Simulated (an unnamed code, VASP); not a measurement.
# ZrSe2 (1T-ZrSe2 bilayer, AB) in two plane-wave programs, part 2 of 2

Wanted: the spread between two codes on one cell, functional and k mesh. Of the first pair: The structure shown is the start of the unnamed-code relaxation below; VASP solves that cell, so the two are compared at the walk's first step.

VASP 6.6.1 and the unnamed code.

So far: The starting structure; the unnamed code: relaxation, PBE with D3(BJ); VASP: single point, PBE with D3(BJ), start cell, pair 1.

## (3) VASP: single point, PBE with D3(BJ), start cell, pair 1 (continued)

Level of this step: PBE with D3(BJ); plane waves and PAW (Se, Zr_sv) (VASP).

Numbers of over 12 decimals in the logs are rounded to 6 here.

From OUTCAR (step 3):

```text
ion  position               nearest neighbor table
   1  0.667  0.333  0.402-   5 2.79   5 2.80   5 2.80
   2  0.333  0.667  0.470-   5 2.79   5 2.80   5 2.80
   3  0.000  0.000  0.530-   6 2.79   6 2.80   6 2.80
   4  0.667  0.333  0.598-   6 2.79   6 2.79   6 2.80
   5  0.000  0.000  0.436-   2 2.79   1 2.79   2 2.80   2 2.80   1 2.80   1 2.80
   6  0.333  0.667  0.564-   4 2.79   4 2.79   3 2.79   3 2.80   3 2.80   4 2.80

  LATTYP: Found a hexagonal cell.
 ALAT       =     3.8000000000
 C/A-ratio  =    13.4280768421

 Subroutine GETGRP returns: Found 12 space group operations
 (whereof  6 operations were pure point group operations)

The static configuration has the point symmetry C_3v.
 The point group associated with its full space group is D_3d.

 Found     19 irreducible k-points:

   k-points           NKPTS =     19   k-points in BZ     NKDIM =     19   number of bands    NBANDS=     30

   dimension x,y,z NGX =    28 NGY =   28 NGZ =  336
   dimension x,y,z NGXF=    56 NGYF=   56 NGZF=  672

   ENCUT  =  400.0 eV  29.40 Ry    5.42 a.u.   6.20  6.20 83.21*2*pi/ulx,y,z

   NELECT =      48.0000    total number of electrons

 k-points in reciprocal lattice and weights: Automatic mesh
   0.00000000  0.00000000  0.00000000       0.007
   0.08333333 -0.00000000  0.00000000       0.042
   0.16666667 -0.00000000  0.00000000       0.042
   0.25000000  0.00000000  0.00000000       0.042
   0.33333333 -0.00000000  0.00000000       0.042
   0.41666667 -0.00000000  0.00000000       0.042
   0.50000000  0.00000000  0.00000000       0.021
   0.08333333  0.08333333  0.00000000       0.042
   0.16666667  0.08333333  0.00000000       0.083
[...]
0.33333333  0.25000000  0.00000000       0.083
   0.33333333  0.33333333  0.00000000       0.014

 dipolmoment           0.000000      0.000000      0.000000 electrons x Angstroem

 average (electrostatic) potential at core
       1 -60.7510       2 -60.7836       3 -60.7836       4 -60.7510       5 -87.9089
       6 -87.9089

 E-fermi :  -3.0763

 k-point     1 :       0.0000    0.0000    0.0000
  band No.  band energies     occupation
    ...
     20      -3.9525      2.00000
     21      -3.1473      1.61111
     22      -3.1473      1.61111
     23      -3.0561      0.80053
     24      -3.0561      0.80053
     25      -2.0484      0.00000
     26      -2.0484      0.00000
     27      -2.0374      0.00000
     28      -2.0374      0.00000
     29      -1.9571      0.00000
    ...

 k-point     2 :       0.0833   -0.0000    0.0000
  band No.  band energies     occupation
    ...
     20      -3.9119      2.00000
     21      -3.6696      1.99999
     22      -3.6135      1.99996
     23      -3.3721      1.99462
     24      -3.2799      1.96650
     25      -2.0735      0.00000
     26      -2.0325      0.00000
     27      -1.8264      0.00000
     28      -1.7947      0.00000
     29      -1.7587      0.00000
    ...

 k-point     3 :       0.1667   -0.0000    0.0000
  band No.  band energies     occupation
    ...
     20      -4.6566      2.00000
     21      -4.2250      2.00000
     22      -3.8350      2.00000
     23      -3.7394      2.00000
     24      -3.6411      1.99998
     25      -2.2736      0.00000
     26      -2.1909      0.00000
     27      -1.4589      0.00000
     28      -1.4482      0.00000
     29      -1.3998      0.00000
    ...

 Edisp (eV)   -1.83752

  Total      -6.01348    -6.01349   -10.02165     0.00000     0.00000     0.00000
  in kB     -15.09877   -15.09877   -25.16253     0.00000     0.00000     0.00000
  external pressure =      -18.45 kB  Pullay stress =        0.00 kB

  energy-cutoff  :      400.00
  volume of cell :      638.11
      direct lattice vectors                 reciprocal lattice vectors
     3.800000000  0.000000000  0.000000000     0.263157895  0.151934260  0.000000000
    -1.900000000  3.290897000  0.000000000     0.000000000  0.303868520  0.000000000
     0.000000000  0.000000000 51.026692000     0.000000000  0.000000000  0.019597586

 POSITION                                       TOTAL-FORCE (eV/Angst)
 -----------------------------------------------------------------------------------
      1.90000      1.09697     20.50000         0.000000     -0.000000      1.405268
      0.00000      2.19393     23.96335        -0.000000      0.000000     -1.383474
      0.00000      0.00000     27.06335         0.000000      0.000000      1.383474
      1.90000      1.09697     30.52669        -0.000000     -0.000000     -1.405268
      0.00000      0.00000     22.23167         0.000000      0.000000      0.021065
      0.00000      2.19393     28.79502         0.000000     -0.000000     -0.021065
 -----------------------------------------------------------------------------------
    total drift:                               -0.000000      0.000472      0.000043

  FREE ENERGIE OF THE ION-ELECTRON SYSTEM (eV)
  ---------------------------------------------------
  free  energy   TOTEN  =       -40.6022665816 eV

  energy  without entropy=      -40.5970186230  energy(sigma->0) =      -40.59964260

 vacuum level on the upper side and lower side of the slab         2.389         2.389

 total charge
# of ion       s       p       d       tot
------------------------------------------
    1        1.467   2.335   0.022   3.824
    2        1.469   2.333   0.023   3.825
    3        1.469   2.333   0.023   3.825
    4        1.467   2.335   0.022   3.824
    5        2.158   5.991   1.375   9.525
    6        2.158   5.991   1.375   9.525
--------------------------------------------------
tot         10.187  21.319   2.842  34.348

[... 3 further parts left out ...]
```

## (4) Differences

Known differences besides the potentials themselves: the unnamed code cuts the interaction across the vacuum, VASP repeats the sheet with a dipole correction (LDIPOL); the data sets hold 88 valence electrons in the unnamed code (on its default PAW (the set named soft_2) files) and 48 in VASP; the cutoff is 420 eV in the unnamed code and 400 eV in VASP. Total energies have different zeros and are not compared.

Forces (eV/Å; atoms numbered as in POSCAR):

```csv
atom,"unnamed code x, y, z","VASP x, y, z"
Se1,"0.000, 0.000, 1.418","0.000, 0.000, 1.405"
Se2,"0.000, 0.000, -1.396","0.000, 0.000, -1.383"
Se3,"0.000, 0.000, 1.396","0.000, 0.000, 1.383"
Se4,"0.000, 0.000, -1.418","0.000, 0.000, -1.405"
Zr5,"0.000, 0.000, 0.021","0.000, 0.000, 0.021"
Zr6,"0.000, 0.000, -0.021","0.000, 0.000, -0.021"
```

The forces differ by 5.9 meV/Å r.m.s., which is 0.9 % of the r.m.s. force of 0.657 eV/Å (both taken over all components). Where the cell holds vacuum, a pressure given here is an average over it and none of the material.

## (5) the unnamed code: relaxation, PBE with D3(BJ)

This run makes the geometry at which the two programs are then compared.

The structure compared here is the end of the unnamed-code relaxation.

This is the run of step 2 again, met here at its other cell.

## (6) VASP: single point, PBE with D3(BJ), relaxed cell, pair 2

The same cell, functional, mesh and smearing now go to VASP, with its own data sets.

Contents of INCAR:

```
SYSTEM = ZrSe2
PREC = Accurate
ENCUT = 400
EDIFF = 1E-06
NELM = 120
ISMEAR = -1
SIGMA = 0.05
LREAL = .FALSE.
ALGO = Normal
GGA = PE
IVDW = 12
NBANDS = 30
LASPH = .TRUE.
LORBIT = 11
LWAVE = .FALSE.
LCHARG = .FALSE.
ISIF = 2
LDIPOL = .TRUE.
IDIPOL = 3
DIPOL = 0.5 0.5 0.5
LVHAR = .TRUE.
GGA_COMPAT = .FALSE.
EFERMI = MIDGAP
NELMDL = -8
KPAR = 2
```

Contents of POSCAR:

```
ZrSe2
1.0
    3.7485700150      0.0000000000      0.0000000000
   -1.8742850075      3.2463568608      0.0000000000
    0.0000000000      0.0000000000     51.0266923310
Se Zr
4 2
Direct
    0.6666666667      0.3333333333      0.4075089311
    0.3333333333      0.6666666667      0.4700162955
    0.0000000000      0.0000000000      0.5299837045
    0.6666666667      0.3333333333      0.5924910689
    0.0000000000      0.0000000000      0.4388014876
    0.3333333333      0.6666666667      0.5611985124
```

Contents of KPOINTS:

```
Automatic mesh
0
Gamma
12 12 1
0 0 0
```

PAW data sets: Se and Zr_sv (PBE family, release 64).

Command:

```bash
$ mpirun -np 2 vasp_std
```

Log:

```text
[banner, memory and clock lines left out]
running    2 mpi-ranks, on    1 nodes
[...]
LDA part: xc-table for (Slater+PW92), standard interpolation
 [... a notice as in an earlier step ...]

 POSCAR, INCAR and KPOINTS ok, starting setup
[...]
entering main loop
       N       E                     dE             d eps       ncg     rms          rms(c)
DAV:   1     0.406046629822E+03    0.40605E+03   -0.17023E+04  1440   0.968E+02
DAV:   2     0.124778023988E+02   -0.39357E+03   -0.38580E+03  1646   0.258E+02
DAV:   3    -0.383613732980E+02   -0.50839E+02   -0.50519E+02  1592   0.890E+01
DAV:   4    -0.422135493480E+02   -0.38522E+01   -0.38391E+01  1892   0.203E+01
[...]
DAV:  25    -0.391188136429E+02   -0.55019E-05   -0.19949E-07   746   0.902E-04    0.114E-04
DAV:  26    -0.391188148924E+02   -0.12496E-05   -0.43866E-08   660   0.532E-04    0.780E-05
DAV:  27    -0.391188157098E+02   -0.81740E-06   -0.26341E-08   588   0.367E-04
   1 F= -.41088773E+02 E0= -.41087810E+02  d E =-.192564E-02
```

From OUTCAR (step 6):

```text
 Edisp (eV)   -1.96996

  Total       0.02389     0.02389     0.03959     0.00000     0.00000     0.00000
  in kB       0.06164     0.06164     0.10214     0.00000     0.00000     0.00000
  external pressure =        0.08 kB  Pullay stress =        0.00 kB

 POSITION                                       TOTAL-FORCE (eV/Angst)
 -----------------------------------------------------------------------------------
      1.87429      1.08212     20.79383         0.000000     -0.000000     -0.017717
     -0.00000      2.16424     23.98338         0.000000     -0.000000      0.019943
      0.00000      0.00000     27.04332        -0.000000      0.000000     -0.019943
      1.87429      1.08212     30.23286        -0.000000      0.000000      0.017717
      0.00000      0.00000     22.39059        -0.000000      0.000000     -0.003694
     -0.00000      2.16424     28.63610         0.000000     -0.000000      0.003694
 -----------------------------------------------------------------------------------
    total drift:                                0.000000     -0.000000      0.000000

  FREE ENERGIE OF THE ION-ELECTRON SYSTEM (eV)
  ---------------------------------------------------
  free  energy   TOTEN  =       -41.0887725672 eV

  energy  without entropy=      -41.0868469320  energy(sigma->0) =      -41.08780975

[... 1 part as in an earlier step ...]

[... 2 further parts left out ...]
[key lines of the parts left out:]
E-fermi :  -2.9752
```

## (7) Side by side

What differs besides the data sets and the points named for the pairs above, as far as they apply: the data sets hold 88 valence electrons in the unnamed code (on its default PAW (the set named soft_2) files) and 48 in VASP. Total energies have different zeros and are not compared.

The two programs side by side:

```csv
quantity,unnamed code,VASP,difference
gap on the k mesh (eV),0.210,0.209,+0.001
```

The largest component of a force difference here is 19 meV/Å. A gap on the mesh is an upper bound, since the band edges may lie between its points. Where the cell holds vacuum, a pressure given here is an average over it and none of the material.

## (8) Summary of results

| Property | Result |
| --- | --- |
| r.m.s. force difference (single point, PBE with D3(BJ), start cell, pair 1) | 0.90 % of the r.m.s. force |
| difference in gap on the k mesh (single point, PBE with D3(BJ), relaxed cell, pair 2) | 0.0014 eV |
| r.m.s. force difference (single point, PBE with D3(BJ), relaxed cell, pair 2) | 9.0 meV/Å |

The r.m.s. force difference is 9.0 meV/Å (single point, PBE with D3(BJ), relaxed cell, pair 2), within the 12 meV/Å picked in this series as the mark of a large difference. The data sets hold unlike numbers of valence electrons (88 in the unnamed code and 48 in VASP), so part of the differences may come from the potentials. Such differences can come from data sets, numerical settings and the points named under the comparisons, not from the functional's error against experiment.

[Lines on the potential files, build, host, timing and source positions are cut from VASP's logs without a mark.]

[Logs are printed without paths, hosts, clocks, repeated set-up lines and the standing remarks that a program may print on its own settings, such as how far it seeks lower states.]

[Hosts, paths, dates, database ids (printed as entryN), source tags and the programs' standing remarks are cut or masked in the printed files.]

[VASP runs that did not converge can be left out without a line of their own.]
